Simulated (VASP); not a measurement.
All values below come from PBEsol GGA with D2 dispersion, VASP's PBE PAW potentials (set 64) (plane waves; VASP 6.6.1).

The input files of a VASP run:

### KPOINTS
```
Automatic
0
Gamma
 7 7 4
0 0 0
```

File POSCAR:
```
BeO
2.6619490
  1.0000000000   0.0000000000   0.0000000000
 -0.4999998122   0.8660252319   0.0000000000
  0.0000000000   0.0000000000   1.6241888932
Be O
2 2
Cart
 -0.0000003748   0.5773504433   0.0002598702
  0.5000005626   0.2886747886   0.8123543168
 -0.0000003748   0.5773504433   0.6128714370
  0.5000005626   0.2886747886   1.4249658835
```

INCAR:
```
SYSTEM  =  BeO
PREC  =  Accurate; ENCUT  =  400; LREAL  =  .FALSE.
LASPH  =  .TRUE.
EDIFF  =  1E-6; NELM  =  100; ALGO  =  Normal
ISMEAR  =  0; SIGMA  =  0.01
GGA  =  PS; IVDW  =  10
ISIF  =  2
LWAVE  =  .FALSE.; LCHARG  =  .FALSE.
```

POTCAR, in this order: Be O (PBE.64 set). Program: vasp_std.

Output of the run:

stdout:
```
 POSCAR found type information on POSCAR BeO
 POSCAR found :  2 types and       4 ions
 Reading from existing POTCAR
 Reading from existing POTCAR

 -----------------------------------------------------------------------------
|                                                                             |
|               ----> ADVICE to this user running VASP <----                  |
|                                                                             |
|     You enforced a specific xc type in the INCAR file but a different       |
|     type was found in the POTCAR file.                                      |
|     I HOPE YOU KNOW WHAT YOU ARE DOING!                                     |
|                                                                             |
 -----------------------------------------------------------------------------

 -----------------------------------------------------------------------------
|                                                                             |
|     EEEEEEE  RRRRRR   RRRRRR   OOOOOOO  RRRRRR      ###     ###     ###     |
|     E        R     R  R     R  O     O  R     R     ###     ###     ###     |
|     E        R     R  R     R  O     O  R     R     ###     ###     ###     |
|     EEEEE    RRRRRR   RRRRRR   O     O  RRRRRR       #       #       #      |
|     E        R   R    R   R    O     O  R   R                               |
|     E        R    R   R    R   O     O  R    R      ###     ###     ###     |
|     EEEEEEE  R     R  R     R  OOOOOOO  R     R     ###     ###     ###     |
|                                                                             |
|     vdw_forces_G: ERROR unsupported xc-functional:                          |
|      please define parameter VDW_S6 for this functional                     |
|                                                                             |
|       ---->  I REFUSE TO CONTINUE WITH THIS SICK JOB ... BYE!!! <----       |
|                                                                             |
 -----------------------------------------------------------------------------
```

VASP stops with an error: vdw_forces_G: ERROR unsupported xc-functional: please define parameter VDW_S6 for this functional ----> I REFUSE TO CONTINUE WITH THIS SICK JOB ... BYE!!! <----

The structure comes from a computed database's BeO entry; how it stands against other phases isn't given here. The cell was not relaxed at this level. The run is one of a series of settings (GGA = PS, IVDW = 10 against the base run), some of them coarse on purpose.
